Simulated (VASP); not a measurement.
Computed with PBE GGA with D4 dispersion, VASP's PBE PAW potentials (set 64) (plane waves; VASP).

A VASP calculation is set up with these files.

### INCAR
```
# general
SYSTEM =ZrN
PREC   =Accurate
ENCUT  =520
LREAL  =F
LASPH  =T

# electronic loop
EDIFF  =1E-6
NELM   =100
ALGO   =Normal
LMAXMIX=4

# smearing
ISMEAR =1
SIGMA  =0.1

# functional
GGA    =PE
IVDW   =13

# ions
IBRION =2
NSW    =60
ISIF   =3
EDIFFG =-0.01

# output
LWAVE  =F
LCHARG =F
```

**POSCAR**
```
ZrN
1
    0.0000000000     2.2900000000     2.2900000000
    2.2900000000     0.0000000000     2.2900000000
    2.2900000000     2.2900000000     0.0000000000
Zr N
1 1
Direct
  0.0000000000   0.0000000000   0.0000000000
  0.5000000000   0.5000000000   0.5000000000
```

File KPOINTS:
```
Automatic mesh
0
Gamma
12 12 12
0 0 0
```

POTCAR, in this order: Zr_sv N (PBE.64 set). Program: vasp_std.

What VASP printed:

File OSZICAR:
```
       N       E                     dE             d eps       ncg     rms          rms(c)
DAV:   1     0.133060719104E+03    0.13306E+03   -0.95782E+03  1728   0.141E+03
DAV:   2    -0.168527473069E+02   -0.14991E+03   -0.14189E+03  2068   0.373E+02
DAV:   3    -0.235521468421E+02   -0.66994E+01   -0.65504E+01  2384   0.767E+01
DAV:   4    -0.238330277235E+02   -0.28088E+00   -0.27876E+00  2364   0.140E+01
DAV:   5    -0.238377999537E+02   -0.47722E-02   -0.47717E-02  2340   0.171E+00    0.223E+01
DAV:   6    -0.204626585904E+02    0.33751E+01   -0.17615E+01  2108   0.338E+01    0.932E+00
DAV:   7    -0.203969803557E+02    0.65678E-01   -0.11624E+00  2244   0.863E+00    0.640E+00
DAV:   8    -0.203843826023E+02    0.12598E-01   -0.22839E-01  2020   0.427E+00    0.103E+00
DAV:   9    -0.203761908048E+02    0.81918E-02   -0.66822E-02  2216   0.165E+00    0.431E-01
DAV:  10    -0.203758364547E+02    0.35435E-03   -0.44431E-03  1964   0.749E-01    0.211E-01
DAV:  11    -0.203758239574E+02    0.12497E-04   -0.33551E-04  2036   0.205E-01    0.355E-02
DAV:  12    -0.203758200698E+02    0.38876E-05   -0.59021E-06  2300   0.270E-02    0.621E-03
DAV:  13    -0.203758202174E+02   -0.14756E-06   -0.29424E-07  1176   0.581E-03
   1 F= -.20942058E+02 E0= -.20942311E+02  d E =-.209421E+02
       N       E                     dE             d eps       ncg     rms          rms(c)
DAV:   1    -0.204066601802E+02   -0.30840E-01   -0.17139E+00  1740   0.156E+01    0.298E+00
DAV:   2    -0.203642301263E+02    0.42430E-01   -0.95384E-02  1760   0.380E+00    0.898E-01
DAV:   3    -0.203561506970E+02    0.80794E-02   -0.56912E-02  2512   0.218E+00    0.423E-01
DAV:   4    -0.203569627646E+02   -0.81207E-03   -0.94580E-04  2112   0.381E-01    0.234E-01
DAV:   5    -0.203577564010E+02   -0.79364E-03   -0.64935E-04  2732   0.152E-01    0.915E-02
DAV:   6    -0.203579842152E+02   -0.22781E-03   -0.32189E-04  2812   0.121E-01    0.153E-02
DAV:   7    -0.203579846742E+02   -0.45900E-06   -0.30213E-06  1976   0.201E-02
   2 F= -.20939590E+02 E0= -.20939837E+02  d E =0.246772E-02
       N       E                     dE             d eps       ncg     rms          rms(c)
DAV:   1    -0.203905751203E+02   -0.32591E-01   -0.68537E-01  1748   0.992E+00    0.185E+00
DAV:   2    -0.203742630483E+02    0.16312E-01   -0.41046E-02  1780   0.247E+00    0.576E-01
DAV:   3    -0.203708527629E+02    0.34103E-02   -0.21968E-02  2488   0.137E+00    0.260E-01
DAV:   4    -0.203711392832E+02   -0.28652E-03   -0.36869E-04  2068   0.241E-01    0.142E-01
DAV:   5    -0.203714183010E+02   -0.27902E-03   -0.23928E-04  2720   0.916E-02    0.600E-02
DAV:   6    -0.203714955553E+02   -0.77254E-04   -0.13377E-04  2788   0.770E-02    0.994E-03
DAV:   7    -0.203714952317E+02    0.32364E-06   -0.11232E-06  1556   0.130E-02
   3 F= -.20943267E+02 E0= -.20943518E+02  d E =-.120945E-02
```

### OUTCAR
```
------------------------ aborting loop because EDIFF is reached ----------------------------------------
  Edisp (eV):   -0.57177
  FORCE on cell =-STRESS in cart. coord.  units (eV):
  Direction    XX          YY          ZZ          XY          YZ          ZX
  --------------------------------------------------------------------------------------
  Total       0.00107     0.00107     0.00107    -0.00000     0.00000     0.00000
  in kB       0.07183     0.07183     0.07183    -0.00000     0.00000     0.00000
  external pressure =        0.07 kB  Pullay stress =        0.00 kB
  volume of cell :       23.83
      direct lattice vectors                 reciprocal lattice vectors
     0.000000000  2.283955518  2.283955518    -0.218918449  0.218918449  0.218918449
     2.283955518 -0.000000000  2.283955518     0.218918449 -0.218918449  0.218918449
     2.283955518  2.283955518  0.000000000     0.218918449  0.218918449 -0.218918449
  FREE ENERGIE OF THE ION-ELECTRON SYSTEM (eV)
  ---------------------------------------------------
  free  energy   TOTEN  =       -20.9432672237 eV

  energy  without entropy=      -20.9440193774  energy(sigma->0) =      -20.94351794

 reached required accuracy - stopping structural energy minimisation
```
(Selected blocks of OUTCAR.)

**CONTCAR**
```
ZrN
   1.00000000000000
     0.0000000000000000    2.2839555184089542    2.2839555184089542
     2.2839555184089542   -0.0000000000000000    2.2839555184089542
     2.2839555184089542    2.2839555184089542    0.0000000000000000
  Zr              N
     1     1
Direct
     0.0000000000000000    0.0000000000000000    0.0000000000000000
     0.5000000000000000    0.5000000000000000    0.5000000000000000
```

The compound is ZrN in the rock salt structure. This run relaxes it. Symmetry was kept, so distortions that lower it aren't found. The electron count is odd and the run is not spin-polarised, which forces a metal.
